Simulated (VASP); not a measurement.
Consider the following.

```
PbI2
1.0
    2.28000    -3.94908     0.00000
    2.28000     3.94908     0.00000
    0.00000     0.00000     6.98000
Pb I
1 2
Direct
  0.00000   0.00000   0.00000
  0.33333   0.66667   0.26800
  0.66667   0.33333   0.73200
```

Method: PBE GGA, VASP's PBE PAW potentials (set 64) (plane waves; VASP 6.6.1). Settings: 400 eV cut-off, 6×6×4 Γ-centred mesh, second-order Methfessel-Paxton smearing of 0.50 eV, potentials Pb_d I.

Give the stress tensor in GPa (positive for a compressed cell).

```
1.38  0.00  0.00
0.00  1.38  0.00
0.00  0.00  1.52
```
The pressure is its mean diagonal, 1.42 GPa.

The compound is PbI2 in the 1T layered structure. The cell was not relaxed at this level. The run is one of a series of settings (ISMEAR = 2, SIGMA = 0.5 against the base run), some of them coarse on purpose.
